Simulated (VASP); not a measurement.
# VASP on IrCl2: levels and jobs varied, part 2 of 3

Aim: see what IrCl2 gives as the level of theory, the job and the settings change. The cell is generated by rule, not measured, and may not be a known phase.

VASP 6.6.1, plane waves and PAW; the level of theory is named at each step.

Still holding for the runs below: This run has no spin polarisation, although Ir can carry a moment. Its electron count is odd, so without a moment it is a metal by construction. The k-mesh is coarse for a metal.

So far, pressure (GPa): step 3 (second relaxation) 0.0255.

**4. Reference run**

Level of this step: PBE, no spin polarisation; plane waves and PAW (Ir, Cl); invented cell (VASP).

A single point gives energy, forces and stress at these settings.

The input, INCAR:

```
SYSTEM = IrCl2
PREC = Accurate
ENCUT = 400
EDIFF = 1E-06
NELM = 100
ISMEAR = -1
SIGMA = 0.05
LREAL = .FALSE.
ALGO = Normal
GGA = PE
NBANDS = 17
LORBIT = 11
LWAVE = .FALSE.
LCHARG = .FALSE.
ISIF = 2
```

The input, POSCAR:

```
IrCl2
1.0
    2.9132458750      0.0000000000      0.0000000000
    0.0000000000      2.9132458750      0.0000000000
    0.0000000000      0.0000000000      9.2815951727
Ir Cl
1 2
Direct
    0.5000000000      0.5000000000      0.0000000000
    0.5000000000      0.5000000000      0.2365403886
    0.5000000000      0.5000000000      0.7634596114
```

The input, KPOINTS:

```
Automatic mesh
0
Gamma
8 8 3
0 0 0
```

The projector-augmented-wave data sets are Ir and Cl (PBE family, release 64).

Command:

```sh
mpirun -np 1 vasp_std
```

The program printed:

```text
[... set-up lines as in an earlier step ...]
 entering main loop
       N       E                     dE             d eps       ncg     rms          rms(c)
DAV:   1     0.158625481035E+03    0.15863E+03   -0.88015E+03  1020   0.945E+02
DAV:   2    -0.205478925367E+00   -0.15883E+03   -0.15290E+03  1239   0.259E+02
DAV:   3    -0.129870972591E+02   -0.12782E+02   -0.12476E+02  1256   0.755E+01
DAV:   4    -0.132105459978E+02   -0.22345E+00   -0.22289E+00  1394   0.116E+01
DAV:   5    -0.132158782918E+02   -0.53323E-02   -0.53312E-02  1365   0.167E+00    0.155E+01
DAV:   6    -0.128588732475E+02    0.35701E+00   -0.76150E+00  1477   0.298E+01    0.121E+01
DAV:   7    -0.121957475116E+02    0.66313E+00   -0.70112E+00  1351   0.238E+01    0.555E+00
DAV:   8    -0.120292403782E+02    0.16651E+00   -0.29966E-01  1388   0.716E+00    0.129E+00
DAV:   9    -0.120233865889E+02    0.58538E-02   -0.43039E-02  1506   0.164E+00    0.386E-01
DAV:  10    -0.120217636261E+02    0.16230E-02   -0.56641E-03  1369   0.692E-01    0.197E-01
DAV:  11    -0.120216369980E+02    0.12663E-03   -0.25034E-04  1257   0.128E-01    0.910E-02
DAV:  12    -0.120215780385E+02    0.58960E-04   -0.92002E-05  1143   0.655E-02    0.245E-02
DAV:  13    -0.120215740710E+02    0.39675E-05   -0.46645E-06  1358   0.186E-02    0.827E-03
DAV:  14    -0.120215673543E+02    0.67167E-05   -0.49947E-06  1130   0.151E-02    0.536E-03
DAV:  15    -0.120215668493E+02    0.50497E-06   -0.77266E-07  1039   0.589E-03
   1 F= -.12021567E+02 E0= -.12013766E+02  d E =-.156021E-01
```

The job ended after 21 s (1 MPI rank of Intel Xeon Platinum 8259CL at 2.50GHz (Skylake/Cascade Lake), shared host; peak memory 0.17 GiB).

Parts of OUTCAR (step 4):

```text
  LATTYP: Found a simple tetragonal cell.
 ALAT       =     2.9132458750
 C/A-ratio  =     3.1859978769

The static configuration has the point symmetry D_4h.

 Found     30 irreducible k-points:

   k-points           NKPTS =     30   k-points in BZ     NKDIM =     30   number of bands    NBANDS=     17

   dimension x,y,z NGX =    20 NGY =   20 NGZ =   64
   dimension x,y,z NGXF=    40 NGYF=   40 NGZF=  128

   ENCUT  =  400.0 eV  29.40 Ry    5.42 a.u.   4.75  4.75 15.14*2*pi/ulx,y,z

   NELECT =      23.0000    total number of electrons

 E-fermi :   1.6567

 k-point     1 :       0.0000    0.0000    0.0000
  band No.  band energies     occupation
    ...
      6      -2.0135      2.00000
      7      -0.7253      2.00000
      8      -0.7253      2.00000
      9       0.8809      2.00000
     10       0.8809      2.00000
     11       1.9909      0.00250
     12       2.5358      0.00000
     13       2.5358      0.00000
     14       4.9606      0.00000
     15       8.7580      0.00000
    ...

 k-point     2 :       0.1250    0.0000    0.0000
  band No.  band energies     occupation
    ...
      6      -1.8188      2.00000
      7      -1.3249      2.00000
      8      -0.6737      2.00000
      9       0.1783      2.00000
     10       0.9454      2.00000
     11       1.7722      0.18084
     12       2.0496      0.00077
     13       2.5795      0.00000
     14       5.1145      0.00000
     15       8.8563      0.00000
    ...

  Total       -0.5565755     -0.5565755      1.1130463      0.0000000     -0.0000000      0.0000000
  in kB      -11.3202963    -11.3202963     22.6384623      0.0000000     -0.0000000      0.0000000
  external PRESSURE =      -0.0007101 kB  Pullay stress =       0.0000000 kB

  energy-cutoff  :      400.00
  volume of cell :       78.77
      direct lattice vectors                 reciprocal lattice vectors
     2.913245875  0.000000000  0.000000000     0.343259733  0.000000000  0.000000000
     0.000000000  2.913245875  0.000000000     0.000000000  0.343259733  0.000000000
     0.000000000  0.000000000  9.281595173     0.000000000  0.000000000  0.107740101

 POSITION                                       TOTAL-FORCE (eV/Angst)
 -----------------------------------------------------------------------------------
      1.45662      1.45662      0.00000         0.000000      0.000000      0.000000
      1.45662      1.45662      2.19547         0.000000      0.000000      0.266664
      1.45662      1.45662      7.08612         0.000000      0.000000     -0.266664
 -----------------------------------------------------------------------------------
    total drift:                                0.000000      0.000000     -0.000000

  FREE ENERGIE OF THE ION-ELECTRON SYSTEM (eV)
  ---------------------------------------------------
  free  energy   TOTEN  =       -12.0215668493 eV

  energy  without entropy=      -12.0059647964  energy(sigma->0) =      -12.01376582

 total charge
# of ion       s       p       d       tot
------------------------------------------
    1        0.616   0.493   6.918   8.027
    2        1.620   3.439   0.000   5.059
    3        1.620   3.439   0.000   5.059
--------------------------------------------------
tot          3.856   7.371   6.918  18.145

[... 1 part as in an earlier step ...]

[... 7 further parts left out ...]
```

This step gave:

| Property | Result |
| --- | --- |
| SCF cycles | 15 |
| irreducible k-points | 30 |
| free energy (TOTEN) | -12.02 eV |
| energy at zero smearing | -12.01 eV |
| Fermi energy | 1.657 eV |
| pressure | -7.10e-5 GPa |

Force by atom:

| atom | x (eV/Å) | y (eV/Å) | z (eV/Å) | size |
| --- | --- | --- | --- | --- |
| Ir1 | 0.000 | 0.000 | 0.000 | 0.000 |
| Cl2 | 0.000 | 0.000 | 0.267 | 0.267 |
| Cl3 | 0.000 | 0.000 | -0.267 | 0.267 |

The pressure is 0.00 GPa and the largest force 0.267 eV/Å, so the cell is not at a minimum at these settings.

**5. Full relaxation (PBEsol, cell expanded, through ASE)**

This step: PBEsol, no spin polarisation; plane waves and PAW (Ir, Cl); invented cell (VASP 6.6.1).

Properties are meant for the cell that this level of theory prefers, so cell and atoms are relaxed first (ISIF = 3) until forces and stress are small; EDIFFG sets the threshold. PBEsol restores the gradient expansion of exchange and is tuned for the cells of solids.

The input, run.py:

```python
import numpy as np
from ase.calculators.vasp import Vasp
from ase import Atoms

atoms = Atoms(['Ir', 'Cl', 'Cl'],
              cell=[[2.98894822, 0.0, 0.0], [0.0, 2.98894822, 0.0], [0.0, 0.0, 9.5227827]],
              scaled_positions=[[0.5, 0.5, 0.0], [0.5, 0.5, 0.23654039], [0.5, 0.5, 0.76345961]],
              pbc=True)

calc = Vasp(
    xc='pbesol',
    pp='PBE',
    prec='Accurate',
    encut=400,
    ediff=1e-06,
    nelm=100,
    ismear=0,
    sigma=0.1,
    lreal=False,
    algo='Normal',
    nbands=17,
    lorbit=11,
    lwave=False,
    lcharg=False,
    ibrion=2,
    nsw=60,
    isif=3,
    ediffg=-0.01,
    pp_version='64',
    setups={'Ir': '', 'Cl': ''},
    kpts=(8, 8, 3),
    gamma=True,
    txt='vasp.out',
)
atoms.calc = calc

print("energy (eV):", round(atoms.get_potential_energy(), 6))
print("Fermi level (eV):", round(calc.get_fermi_level(), 4))
print("forces (eV/A):")
print(np.round(atoms.get_forces(), 4))
print("stress (GPa, Voigt, tension positive):", np.round(atoms.get_stress() * 160.21766, 3))
print("cell (A, degrees):", np.round(atoms.cell.cellpar(), 4))
print("volume (A^3):", round(atoms.get_volume(), 4))
print("positions:")
print(np.round(atoms.get_scaled_positions(), 5))
```

Command:

```sh
export ASE_VASP_COMMAND="mpirun -np 1 vasp_std"
python run.py
```

The program printed:

```text
energy (eV): -13.336648
Fermi level (eV): 3.6262
forces (eV/A):
[[ 0.      0.      0.    ]
 [ 0.      0.     -0.0063]
 [ 0.     -0.      0.0063]]
stress (GPa, Voigt, tension positive): [ 0.062  0.062  0.062  0.    -0.    -0.   ]
cell (A, degrees): [ 2.8092  2.8092  8.0502 90.     90.     90.    ]
volume (A^3): 63.53
positions:
[[0.5     0.5     0.     ]
 [0.5     0.5     0.27272]
 [0.5     0.5     0.72728]]
```

The job ended after 7.5 min (1 MPI rank; peak memory 0.18 GiB).

ASE turned this into the INCAR:

```
ENCUT = 400.000000
SIGMA = 0.100000
EDIFF = 1.00e-06
EDIFFG = -1.00e-02
ALGO = Normal
GGA = PS
PREC = Accurate
IBRION = 2
ISIF = 3
ISMEAR = 0
LORBIT = 11
NBANDS = 17
NELM = 100
NSW = 60
LCHARG = .FALSE.
LWAVE = .FALSE.
LREAL = .FALSE.
```

ASE turned this into the KPOINTS:

```
KPOINTS created by Atomic Simulation Environment
0
Gamma
8 8 3
0 0 0
```

vasp.out:

```text
[banner, memory and clock lines left out]
running    1 mpi-ranks, on    1 nodes
 distrk:  each k-point on    1 cores,    1 groups
 distr:  one band on    1 cores,    1 groups

 POSCAR found type information on POSCAR IrCl
 POSCAR found :  2 types and       3 ions
|                                                                             |
|               ----> ADVICE to this user running VASP <----                  |
|                                                                             |
|     You enforced a specific xc type in the INCAR file but a different       |
|     [... a line on the potential file left out ...]
|     I HOPE YOU KNOW WHAT YOU ARE DOING!                                     |
|                                                                             |

 LDA part: xc-table for (Slater+PW92), standard interpolation
 POSCAR, INCAR and KPOINTS ok, starting setup
 FFT: planning ... GRIDC
 FFT: planning ... GRID_SOFT
 FFT: planning ... GRID
 WAVECAR not read
 entering main loop
       N       E                     dE             d eps       ncg     rms          rms(c)
DAV:   1     0.156994671162E+03    0.15699E+03   -0.85613E+03  1020   0.925E+02
DAV:   2    -0.955478253688E+00   -0.15795E+03   -0.15224E+03  1232   0.255E+02
DAV:   3    -0.140856332831E+02   -0.13130E+02   -0.12895E+02  1185   0.747E+01
DAV:   4    -0.143341757603E+02   -0.24854E+00   -0.24764E+00  1404   0.126E+01
DAV:   5    -0.143400150952E+02   -0.58393E-02   -0.58374E-02  1316   0.178E+00    0.135E+01
DAV:   6    -0.141287488922E+02    0.21127E+00   -0.91720E+00  1421   0.309E+01    0.125E+01
DAV:   7    -0.131598888395E+02    0.96886E+00   -0.82284E+00  1342   0.233E+01    0.479E+00
DAV:   8    -0.130433720946E+02    0.11652E+00   -0.28245E-01  1377   0.644E+00    0.145E+00
DAV:   9    -0.130400655978E+02    0.33065E-02   -0.29636E-02  1343   0.127E+00    0.363E-01
DAV:  10    -0.130378288866E+02    0.22367E-02   -0.66060E-03  1340   0.890E-01    0.127E-01
DAV:  11    -0.130377949528E+02    0.33934E-04   -0.34823E-04  1194   0.126E-01    0.781E-02
DAV:  12    -0.130377691866E+02    0.25766E-04   -0.47616E-05  1094   0.518E-02    0.141E-02
DAV:  13    -0.130377646737E+02    0.45129E-05   -0.80370E-06  1182   0.271E-02    0.107E-02
DAV:  14    -0.130377604114E+02    0.42623E-05   -0.12788E-05  1074   0.220E-02    0.479E-03
DAV:  15    -0.130377600332E+02    0.37827E-06   -0.68902E-07  1052   0.944E-03
   1 F= -.13037760E+02 E0= -.13033123E+02  d E =-.130378E+02
 curvature:   0.00 expect dE= 0.000E+00 dE for cont linesearch  0.000E+00
 trial: gam= 0.00000 g(F)=  0.129E+00 g(S)=  0.786E+00 ort = 0.000E+00 (trialstep = 0.100E+01)
 search vector abs. value=  0.915E+00
 bond charge predicted
       N       E                     dE             d eps       ncg     rms          rms(c)
DAV:   1    -0.172622175484E+02   -0.42245E+01   -0.15082E+02  1303   0.121E+02    0.259E+01
DAV:   2    -0.132515688381E+02    0.40106E+01   -0.12183E+01  1314   0.321E+01    0.637E+00
DAV:   3    -0.127007982004E+02    0.55077E+00   -0.21603E+00  1440   0.149E+01    0.457E+00
DAV:   4    -0.124449092836E+02    0.25589E+00   -0.77388E-01  1300   0.961E+00    0.234E+00
DAV:   5    -0.124299739952E+02    0.14935E-01   -0.58403E-02  1436   0.219E+00    0.132E+00
DAV:   6    -0.124312982615E+02   -0.13243E-02   -0.32857E-02  1101   0.194E+00    0.458E-01
DAV:   7    -0.124301169074E+02    0.11814E-02   -0.48737E-03  1118   0.782E-01    0.259E-01
DAV:   8    -0.124298009272E+02    0.31598E-03   -0.93452E-04  1127   0.219E-01    0.115E-01
DAV:   9    -0.124294526352E+02    0.34829E-03   -0.17163E-04  1237   0.119E-01    0.486E-02
DAV:  10    -0.124293999361E+02    0.52699E-04   -0.76052E-05  1421   0.841E-02    0.241E-02
DAV:  11    -0.124294003404E+02   -0.40423E-06   -0.11219E-05  1132   0.295E-02    0.136E-02
DAV:  12    -0.124293994174E+02    0.92296E-06   -0.60344E-06  1100   0.178E-02
   2 F= -.12429399E+02 E0= -.12418697E+02  d E =0.608361E+00
[... from here on, the cycles between the ionic steps are left out ...]
   3 F= -.13215964E+02 E0= -.13209619E+02  d E =-.178204E+00
   4 F= -.13216507E+02 E0= -.13210066E+02  d E =-.178747E+00
   5 F= -.13333429E+02 E0= -.13326744E+02  d E =-.116921E+00
   6 F= -.13333700E+02 E0= -.13327193E+02  d E =-.117192E+00
   7 F= -.13333235E+02 E0= -.13326690E+02  d E =0.465035E-03
   8 F= -.13333806E+02 E0= -.13327292E+02  d E =-.105585E-03
   9 F= -.13333818E+02 E0= -.13327301E+02  d E =-.120884E-04
  10 F= -.13333853E+02 E0= -.13327345E+02  d E =-.474278E-04
  11 F= -.13333921E+02 E0= -.13327430E+02  d E =-.115816E-03
  12 F= -.13334048E+02 E0= -.13327587E+02  d E =-.242667E-03
  13 F= -.13334268E+02 E0= -.13327876E+02  d E =-.462779E-03
  14 F= -.13334507E+02 E0= -.13328255E+02  d E =-.701768E-03
  15 F= -.13334242E+02 E0= -.13328280E+02  d E =-.436588E-03
  16 F= -.13334473E+02 E0= -.13328372E+02  d E =-.667056E-03
  17 F= -.13334475E+02 E0= -.13328369E+02  d E =-.244926E-05
  18 F= -.13334481E+02 E0= -.13328386E+02  d E =-.884145E-05
  19 F= -.13334495E+02 E0= -.13328398E+02  d E =-.221789E-04
  20 F= -.13334521E+02 E0= -.13328425E+02  d E =-.487174E-04
  21 F= -.13334573E+02 E0= -.13328479E+02  d E =-.100341E-03
  22 F= -.13334673E+02 E0= -.13328582E+02  d E =-.200494E-03
  23 F= -.13334861E+02 E0= -.13328777E+02  d E =-.388383E-03
  24 F= -.13335194E+02 E0= -.13329111E+02  d E =-.721145E-03
  25 F= -.13335714E+02 E0= -.13329655E+02  d E =-.124180E-02
  26 F= -.13336623E+02 E0= -.13330671E+02  d E =-.215073E-02
  27 F= -.13337311E+02 E0= -.13331338E+02  d E =-.687581E-03
  28 F= -.13339380E+02 E0= -.13333375E+02  d E =-.275714E-02
  29 F= -.13341635E+02 E0= -.13335721E+02  d E =-.501145E-02
  30 F= -.13341319E+02 E0= -.13335442E+02  d E =-.469608E-02
  31 F= -.13341561E+02 E0= -.13335663E+02  d E =-.493778E-02
  32 F= -.13342061E+02 E0= -.13336024E+02  d E =-.500326E-03
  33 F= -.13342071E+02 E0= -.13336048E+02  d E =-.509655E-03
  34 F= -.13342325E+02 E0= -.13336257E+02  d E =-.254227E-03
  35 F= -.13342820E+02 E0= -.13336607E+02  d E =-.749698E-03
  36 F= -.13342771E+02 E0= -.13336297E+02  d E =-.700521E-03
  37 F= -.13342957E+02 E0= -.13336621E+02  d E =-.886137E-03
  38 F= -.13342957E+02 E0= -.13336631E+02  d E =-.886266E-03
  39 F= -.13342920E+02 E0= -.13336655E+02  d E =-.849422E-03
 curvature: ****** expect dE=-0.712E-02 dE for cont linesearch -0.282E-03
 ZBRENT: interpolating
 opt :   1.3298  next Energy=   -13.342965 (dE=-0.894E-03)
 bond charge predicted
       N       E                     dE             d eps       ncg     rms          rms(c)
DAV:   1    -0.133433053989E+02   -0.38598E-03   -0.49600E-02  1020   0.141E+00    0.163E-01
DAV:   2    -0.133437499519E+02   -0.44455E-03   -0.40522E-03  1476   0.645E-01    0.204E-01
DAV:   3    -0.133430476978E+02    0.70225E-03   -0.11933E-03  1360   0.449E-01    0.484E-02
DAV:   4    -0.133429622051E+02    0.85493E-04   -0.21375E-04  1152   0.110E-01    0.336E-02
DAV:   5    -0.133429545383E+02    0.76668E-05   -0.18346E-05  1329   0.316E-02    0.162E-02
DAV:   6    -0.133429500230E+02    0.45154E-05   -0.74824E-06  1188   0.191E-02    0.372E-03
DAV:   7    -0.133429499341E+02    0.88889E-07   -0.92017E-07   800   0.884E-03
  40 F= -.13342950E+02 E0= -.13336648E+02  d E =-.879164E-03
 curvature:  -3.42 expect dE=-0.113E-03 dE for cont linesearch -0.154E-05
 trial: gam=-0.03766 g(F)=  0.385E-05 g(S)=  0.293E-04 ort = 0.957E-04 (trialstep = 0.442E+00)
 search vector abs. value=  0.548E-04
 reached required accuracy - stopping structural energy minimisation
```

From OUTCAR (step 5):

```text
   ENCUT  =  400.0 eV  29.40 Ry    5.42 a.u.   4.87  4.87 15.53*2*pi/ulx,y,z

   NELECT =      23.0000    total number of electrons

 E-fermi :   3.6262

 k-point     1 :       0.0000    0.0000    0.0000
  band No.  band energies     occupation
    ...
      6      -0.6541      2.00000
      7       1.3034      2.00000
      8       1.3034      2.00000
      9       2.9450      2.00000
     10       2.9450      2.00000
     11       4.1354      0.00000
     12       4.5571      0.00000
     13       4.5571      0.00000
     14       6.4170      0.00000
     15      10.8564      0.00000
    ...

  Total       -0.0246267     -0.0246267     -0.0246399      0.0000000      0.0000000      0.0000000
  in kB       -0.6210667     -0.6210667     -0.6213990      0.0000000      0.0000000      0.0000000
  external PRESSURE =      -0.6211775 kB  Pullay stress =       0.0000000 kB

 POSITION                                       TOTAL-FORCE (eV/Angst)
 -----------------------------------------------------------------------------------
      1.40461      1.40461     -0.00000         0.000000      0.000000      0.000000
      1.40461      1.40461      2.19544         0.000000      0.000000     -0.006321
      1.40461      1.40461      5.85479         0.000000     -0.000000      0.006321
 -----------------------------------------------------------------------------------
    total drift:                                0.000000      0.000000     -0.000000

  FREE ENERGIE OF THE ION-ELECTRON SYSTEM (eV)
  ---------------------------------------------------
  free  energy   TOTEN  =       -13.3429499341 eV

  energy  without entropy=      -13.3303465056  energy(sigma->0) =      -13.33664822

[... 4 parts as in an earlier step ...]

[... 13 further parts left out ...]
```

CONTCAR:

```
Ir Cl
   1.00000000000000
     2.8092182511076005    0.0000000000000000   -0.0000000000000000
     0.0000000000000000    2.8092182511076005   -0.0000000000000000
     0.0000000000000000   -0.0000000000000001    8.0502283126217389
  Ir              Cl
     1     2
Direct
     0.5000000000000000    0.5000000000000000    0.0000000000000000
     0.5000000000000000    0.5000000000000000    0.2727174942661355
     0.5000000000000000    0.5000000000000000    0.7272825057338647
```

The bonds form layers, held to each other by dispersion, which PBEsol lacks, so the spacing between them is unreliable. The PAW data sets were made with PBE, which is usual practice but a small mismatch for other functionals. After so large a change of volume the plane waves of the start cell no longer fit, so the final stress carries a basis-set error.

Step by step (22 of 40):

| step | energy less that of the first step (eV) | largest force (eV/Å) | pressure (GPa) | volume (Å³) |
| --- | --- | --- | --- | --- |
| 1 | 0.0000 | 1.1547 | -7.40 | 85.07 |
| 3 | -0.1782 | 0.3975 | -1.99 | 79.52 |
| 5 | -0.2957 | 0.0368 | 0.31 | 73.14 |
| 7 | -0.2955 | 0.0916 | -0.45 | 73.74 |
| 8 | -0.2960 | 0.0109 | -0.02 | 73.50 |
| 10 | -0.2961 | 0.0114 | -0.02 | 73.45 |
| 12 | -0.2963 | 0.0140 | -0.06 | 73.25 |
| 14 | -0.2967 | 0.0340 | -0.20 | 72.45 |
| 16 | -0.2967 | 0.0602 | -0.23 | 71.90 |
| 18 | -0.2967 | 0.0608 | -0.24 | 71.89 |
| 20 | -0.2968 | 0.0584 | -0.26 | 71.85 |
| 21 | -0.2968 | 0.0552 | -0.26 | 71.80 |
| 23 | -0.2971 | 0.0377 | -0.35 | 71.48 |
| 25 | -0.2980 | 0.0168 | -0.64 | 70.20 |
| 27 | -0.2996 | 0.0497 | -0.88 | 68.03 |
| 29 | -0.3039 | 0.0778 | -0.12 | 63.88 |
| 31 | -0.3038 | 0.0870 | -0.06 | 63.66 |
| 33 | -0.3043 | 0.0139 | -0.19 | 63.05 |
| 34 | -0.3046 | 0.0094 | -0.18 | 63.13 |
| 36 | -0.3050 | 0.0214 | 0.03 | 63.84 |
| 38 | -0.3052 | 0.0079 | -0.05 | 63.57 |
| 40 | -0.3052 | 0.0063 | -0.06 | 63.53 |

| cell as run | before | after | change |
| --- | --- | --- | --- |
| a (Å) | 2.989 | 2.809 | -6.0 % |
| b (Å) | 2.989 | 2.809 | -6.0 % |
| c (Å) | 9.523 | 8.050 | -15.5 % |
| volume (Å³/atom) | 28.36 | 21.18 | -25.3 % |

The atoms that moved most (Å, as changes of fractional coordinates times the final cell):

| atom | dx | dy | dz | length |
| --- | --- | --- | --- | --- |
| Cl2 | 0.000 | 0.000 | 0.291 | 0.291 |
| Cl3 | 0.000 | 0.000 | -0.291 | 0.291 |

The relaxed structure:

```cif
data_structure
_symmetry_space_group_name_H-M 'P 1'
_symmetry_Int_Tables_number 1
_cell_length_a 2.8092
_cell_length_b 2.8092
_cell_length_c 8.0502
_cell_angle_alpha 90.000
_cell_angle_beta 90.000
_cell_angle_gamma 90.000
_cell_volume 63.53
loop_
_atom_site_label
_atom_site_type_symbol
_atom_site_fract_x
_atom_site_fract_y
_atom_site_fract_z
_atom_site_occupancy
Ir1 Ir 0.50000 0.50000 0.00000 1
Cl2 Cl 0.50000 0.50000 0.27272 1
Cl3 Cl 0.50000 0.50000 0.72728 1
```

This step gave:

| Quantity | Value |
| --- | --- |
| free energy (TOTEN) | -13.34 eV |
| energy at zero smearing | -13.34 eV |
| Fermi energy | 3.626 eV |
| pressure | -0.06212 GPa |
| SCF cycles over all ionic steps | 327 |

It ends with a largest force of 0.006 eV/Å and a pressure of -0.06 GPa.

(Part 2 of 3 ends here.)

[Lines on the potential files, build, host, timing and source positions are cut from VASP's logs without a mark.]

[Logs are printed without paths, hosts, clocks, repeated set-up lines and the standing remarks that a program may print on its own settings, such as how far it seeks lower states.]

[Hosts, paths, dates, database ids (printed as entryN), source tags and the programs' standing remarks are cut or masked in the printed files.]

[A measured line is paired with the nearest computed mode of its activity, which favours agreement.]

[In band tables of VASP the shares of atoms and orbitals are scaled to a sum of 1 inside the atoms' spheres.]
